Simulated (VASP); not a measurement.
# Cs3InBr6 (R-3) in VASP: single point with PBEsol

Aim: the single point of Cs3InBr6 with PBEsol.

Program: VASP 6.6.1. These are calculated values, not measurements. Logs are shortened: lines on timing, memory, paths and dates and some standing lists are left out, and cuts for length are marked.

## (1) The cell of the first run

The structure is trigonal, space group R-3 (No. 148). The conventional cell has a = 8.662 Å, b = 8.662 Å, c = 19.218 Å, α = 90.00°, β = 90.00°, γ = 120.00°. Cs (site symmetry 3) has 9 Br at 3.61 to 4.59 Å and 1 In at 4.52 Å within 4.7 Å. Cs (site symmetry -3) has 6 Br at 3.46 Å within 4.6 Å. In (site symmetry -3) has 6 Br at 2.69 Å within 3.5 Å. Br (site symmetry 1) has 1 In at 2.69 Å and 3 Cs at 3.46 to 3.70 Å and 4 Br at 3.79 to 3.81 Å within 3.9 Å.

## (2) Single point, PBEsol

INCAR

```
PREC     = Accurate       # precision mode
ENCUT    = 500            # plane-wave cutoff, eV
EDIFF    = 1E-6           # SCF threshold, eV
ISMEAR   = -1             # smearing method
SIGMA    = 0.03           # smearing width, eV
LREAL    = False          # projectors in reciprocal space
LASPH    = True           # aspherical terms in the spheres
NELM     = 120            # most SCF steps
ALGO     = Normal         # electronic algorithm
ISIF     = 2              # what is computed and relaxed
LWAVE    = False          # write WAVECAR
LCHARG   = False          # write CHGCAR
GGA      = PS             # functional
NBANDS   = 52             # bands
GGA_COMPAT= False
```

KPOINTS

```
Automatic mesh
0
Gamma
  4 4 4
```

POSCAR

```
Cs3InBr6
1.0
    4.3309389576      2.5004687716      6.4058339835
   -4.3309389576      2.5004687716      6.4058339835
    0.0000000000     -5.0009375475      6.4058339818
Cs In Br
3 1 6
Direct
    0.7649792694      0.7649792694      0.7649792694
    0.5000000000      0.5000000000      0.5000000000
    0.2350207306      0.2350207306      0.2350207306
    0.0000000000      0.0000000000      0.0000000000
    0.1940715432      0.6937148226      0.8711562567
    0.8711562567      0.1940715432      0.6937148226
    0.6937148226      0.8711562567      0.1940715432
    0.3062851774      0.1288437433      0.8059284568
    0.1288437433      0.8059284568      0.3062851774
    0.8059284568      0.3062851774      0.1288437433
```

Potentials or basis: VASP PAW PBE potentials, release 64 (Cs_sv, In_d, Br).

Run with:

```
cat potpaw_PBE.64/Cs_sv/POTCAR potpaw_PBE.64/In_d/POTCAR potpaw_PBE.64/Br/POTCAR > POTCAR
mpirun -np 1 vasp_std > vasp.out
```

OUTCAR:

```text
PREC = Accurate
   ENCUT = 500
   EDIFF = 1E-6
   ISMEAR = -1
   LREAL = False
   LASPH = True
   NELM = 120
   ISIF = 2
   GGA = PS

 ion  position               nearest neighbor table
   1  0.765  0.765  0.765-
   2  0.500  0.500  0.500-
   3  0.235  0.235  0.235-
   4  0.000  0.000  0.000-   5 2.69  10 2.69   9 2.69   6 2.69   7 2.69   8 2.69
   5  0.194  0.694  0.871-   4 2.69
   6  0.871  0.194  0.694-   4 2.69
   7  0.694  0.871  0.194-   4 2.69
   8  0.306  0.129  0.806-   4 2.69
   9  0.129  0.806  0.306-   4 2.69
  10  0.806  0.306  0.129-   4 2.69

  LATTYP: Found a trigonal (rhomboedric) cell.
 ALAT       =     8.1267512178
 COS(alpha) =     0.4319844948

  Lattice vectors:

 A1 = (   4.3309389576,   2.5004687716,   6.4058339835)
 A2 = (  -4.3309389576,   2.5004687716,   6.4058339835)
 A3 = (   0.0000000000,  -5.0009375475,   6.4058339818)

Analysis of symmetry for initial positions (statically):
=====================================================================
 Subroutine PRICEL returns:
 Original cell was already a primitive cell.

 Routine SETGRP: Setting up the symmetry group for a
 trigonal (rhombohedral) supercell.

 Subroutine GETGRP returns: Found  6 space group operations
 (whereof  6 operations were pure point group operations)
 out of a pool of 12 trial point group operations.

The static configuration has the point symmetry S_6 .

Analysis of symmetry for dynamics (positions and initial velocities):
=====================================================================
 Subroutine PRICEL returns:
 Original cell was already a primitive cell.

 Routine SETGRP: Setting up the symmetry group for a
 trigonal (rhombohedral) supercell.

 Subroutine GETGRP returns: Found  6 space group operations
 (whereof  6 operations were pure point group operations)
 out of a pool of 12 trial point group operations.

The dynamic configuration has the point symmetry S_6 .

 Subroutine INISYM returns: Found  6 space group operations
 (whereof  6 operations are pure point group operations),
 and found     1 'primitive' translations

----------------------------------------------------------------------------------------

[... 100 lines left out ...]
   NSW    =      0    number of steps for IOM
   IBRION =     -1    ionic relax: 0-MD 1-quasi-New 2-CG
   NFREE  =      0    steps in history (QN), initial steepest desc. (CG)
   ISIF   =      2    stress and relaxation
   ISYM   =      2    0-nonsym 1-usesym 2-fastsym
   POTIM  = 0.5000    time-step for ionic-motion
   TEBEG  =    0.0;   TEEND  =   0.0 temperature during run
   PSTRESS=    0.0 pullay stress
   NELECT =      82.0000    total number of electrons
   NUPDOWN=      -1.0000    fix difference up-down
   EMIN   =  10.00;   EMAX   =-10.00  energy-range for DOS
   EFERMI =   0.00;   METHOD = LEGACY
   ISMEAR =    -1;   SIGMA  =   0.03  broadening in eV -4-tet -1-fermi 0-gaus
   EFERMI_NEDOS =   21; number of points for ismear=-14 and -15
   IALGO  =     38    algorithm
   IMIX   =      4    mixing-type and parameters
     AMIX     =   0.40;   BMIX     =  1.00
     AMIX_MAG =   1.60;   BMIX_MAG =  1.00
  volume/ion in A,a.u.               =      41.62       280.88
  Fermi-wavevector in a.u.,A,eV,Ry     =   0.952583  1.800120 12.346111  0.907414
  Thomas-Fermi vector in A             =   2.081159
   LORBIT       =      0    0 simple, 1 ext, 2 COOP (PROOUT), +10 PAW based schemes
   GGA     = PS    functional components
   LHFCALC =     F    Hartree Fock is set to
   AEXX    =    0.0000 exact exchange contribution
   IVDW    =     0    specifies the selected vdW correction
   LEPSILON=     F    determine dielectric tensor
   LRPA    =     F    only Hartree local field effects (RPA)
 non-spin polarized calculation
  energy-cutoff  :      500.00
  volume of cell :      416.23
 maximum number of plane-waves:     10592
   NGX = 29   NGY = 29   NGZ = 29

 number of electron      81.9999996 magnetization

 Free energy of the ion-electron system (eV)
  ---------------------------------------------------
  ext. energy  EPLUGINS =         0.00000000
  ---------------------------------------------------
  free energy    TOTEN  =       -31.21714066 eV

  energy without entropy =      -31.21714066  energy(sigma->0) =      -31.21714066

 E-fermi :  -0.1522     XC(G=0):  -7.5626

 val. band max:       -0.8874851907   @ k =   0.5000   0.0000  -0.0000
 cond. band min:       1.9255394342   @ k =   0.0000   0.0000   0.0000
 fundamental gap:      2.8130246249
 Fermi energy:        -0.1521898309

 k-point     1 :       0.0000    0.0000    0.0000
  band No.  band energies     occupation
      1     -20.4729      2.00000
      2     -20.4155      2.00000
      3     -20.4122      2.00000
      4     -14.4756      2.00000
      5     -14.4756      2.00000
      6     -14.0450      2.00000
[... 759 lines left out ...]
     51       5.6954      0.00000
     52       6.5129      0.00000

------------------------ aborting loop because EDIFF is reached ----------------------------------------

  FORCE on cell =-STRESS in cart. coord.  units (eV):
  Direction    XX          YY          ZZ          XY          YZ          ZX
  --------------------------------------------------------------------------------------
  -------------------------------------------------------------------------------------
  Total        0.1281948      0.1281948      0.0807244     -0.0000001      0.0000000     -0.0000000
  in kB        0.4934584      0.4934584      0.3107313     -0.0000004      0.0000000     -0.0000000
  external PRESSURE =       0.4325494 kB  Pullay stress =       0.0000000 kB

 VOLUME and BASIS-vectors are now :
 -----------------------------------------------------------------------------
  energy-cutoff  :      500.00
  volume of cell :      416.23
      direct lattice vectors                 reciprocal lattice vectors
     4.330938958  2.500468772  6.405833983     0.115448406  0.066654168  0.052035900
    -4.330938958  2.500468772  6.405833983    -0.115448406  0.066654168  0.052035900
     0.000000000 -5.000937548  6.405833982     0.000000000 -0.133308337  0.052035899

 POSITION                                       TOTAL-FORCE (eV/Angst)
 -----------------------------------------------------------------------------------
      0.00000     -0.00000     14.70099        -0.000000     -0.000000      0.000149
      0.00000     -0.00000      9.60875        -0.000000     -0.000000      0.000000
      0.00000     -0.00000      4.51651        -0.000000      0.000000     -0.000149
      0.00000      0.00000      0.00000        -0.000000     -0.000000      0.000000
     -2.16392     -2.13672     11.26749         0.007270      0.000156     -0.009243
      2.93241     -0.80566     11.26749        -0.003770      0.006218     -0.009243
     -0.76849      2.94237     11.26749        -0.003500     -0.006374     -0.009243
      0.76849     -2.94237      7.95001         0.003500      0.006374      0.009243
     -2.93241      0.80566      7.95001         0.003770     -0.006218      0.009243
      2.16392      2.13672      7.95001        -0.007270     -0.000156      0.009243
 -----------------------------------------------------------------------------------
    total drift:                                0.000000      0.000000     -0.000000

  FREE ENERGIE OF THE ION-ELECTRON SYSTEM (eV)
  ---------------------------------------------------
  free  energy   TOTEN  =       -31.2171406622 eV

  energy  without entropy=      -31.2171406622  energy(sigma->0) =      -31.21714066
```

OSZICAR:

```text
N       E                     dE             d eps       ncg     rms          rms(c)
DAV:   1     0.684691706220E+03    0.68469E+03   -0.32026E+04  1456   0.131E+03
DAV:   2     0.572684600021E+02   -0.62742E+03   -0.60295E+03  1944   0.277E+02
DAV:   3    -0.286547364640E+02   -0.85923E+02   -0.85529E+02  1616   0.120E+02
DAV:   4    -0.321524872888E+02   -0.34978E+01   -0.34840E+01  1840   0.307E+01
DAV:   5    -0.322917273064E+02   -0.13924E+00   -0.13916E+00  1928   0.523E+00    0.697E+00
DAV:   6    -0.312699229356E+02    0.10218E+01   -0.19366E+00  1932   0.107E+01    0.458E+00
DAV:   7    -0.311800526752E+02    0.89870E-01   -0.86991E-01  2136   0.553E+00    0.142E+00
DAV:   8    -0.312010585932E+02   -0.21006E-01   -0.13239E-01  2160   0.220E+00    0.617E-01
DAV:   9    -0.312133542822E+02   -0.12296E-01   -0.16712E-02  1872   0.791E-01    0.128E-01
DAV:  10    -0.312157433331E+02   -0.23891E-02   -0.22420E-03  1896   0.209E-01    0.972E-02
DAV:  11    -0.312170866100E+02   -0.13433E-02   -0.15848E-03  1560   0.188E-01    0.232E-02
DAV:  12    -0.312171245157E+02   -0.37906E-04   -0.10324E-04  2136   0.466E-02    0.185E-02
DAV:  13    -0.312171356661E+02   -0.11150E-04   -0.85335E-06  1640   0.158E-02    0.486E-03
DAV:  14    -0.312171404583E+02   -0.47922E-05   -0.75082E-06  1632   0.136E-02    0.363E-03
DAV:  15    -0.312171406622E+02   -0.20390E-06   -0.39387E-07  1208   0.317E-03
   1 F= -.31217141E+02 E0= -.31217141E+02  d E =-.559325E-11
```

stdout:

```text
POSCAR found type information on POSCAR CsInBr
 POSCAR found :  3 types and      10 ions
 scaLAPACK will be used
 -----------------------------------------------------------------------------
|                                                                             |
|                                                                             |
|     You enforced a specific xc type in the INCAR file but a different       |
|     I HOPE YOU KNOW WHAT YOU ARE DOING!                                     |
|                                                                             |
 -----------------------------------------------------------------------------

 LDA part: xc-table for (Slater+PW92), standard interpolation
 POSCAR, INCAR and KPOINTS ok, starting setup
 FFT: planning ... GRIDC
 FFT: planning ... GRID_SOFT
 FFT: planning ... GRID
 WAVECAR not read
 entering main loop
```

It took 5 min on 1 thread of Intel Xeon (Emerald Rapids), shared host; peak memory 0.61 GiB.

What came out:

- Free energy: -31.2171 eV
- Pressure: 0.0 GPa
- Largest force: 0.012 eV/Å
- Band gap on the k mesh: 2.81 eV (least direct gap 2.99 eV)

Forces in eV/Å, atoms in the order of the input:
```
Cs   0.000  0.000  0.000
Cs   0.000  0.000  0.000
Cs   0.000  0.000  0.000
In   0.000  0.000  0.000
Br   0.007  0.000 -0.009
Br  -0.004  0.006 -0.009
Br  -0.004 -0.006 -0.009
Br   0.004  0.006  0.009
Br   0.004 -0.006  0.009
Br  -0.007  0.000  0.009
```

Levels at points of the mesh, in eV from the valence-band top:
| k point | band 38 | band 39 | band 40 | band 41 | band 42 | band 43 | band 44 | band 45 |
| --- | --- | --- | --- | --- | --- | --- | --- | --- |
| (0.00, 0.00, 0.00) | -0.23 | -0.20 | -0.18 | -0.18 | 2.81 | 4.80 | 5.90 | 6.08 |
| (0.50, 0.00, 0.00) | -0.27 | -0.16 | -0.13 | 0.00 | 3.35 | 5.35 | 5.73 | 5.75 |
| (0.50, 0.50, 0.00) | -0.29 | -0.21 | -0.21 | -0.07 | 3.07 | 5.93 | 5.94 | 6.09 |
| (0.50, 0.50, 0.50) | -0.47 | -0.13 | -0.11 | -0.11 | 3.46 | 5.49 | 5.90 | 6.25 |

Caveat: the PAW data sets were made with another functional, which shifts forces and pressure a little; spin-orbit coupling is left out, which moves the levels of the heavy elements.
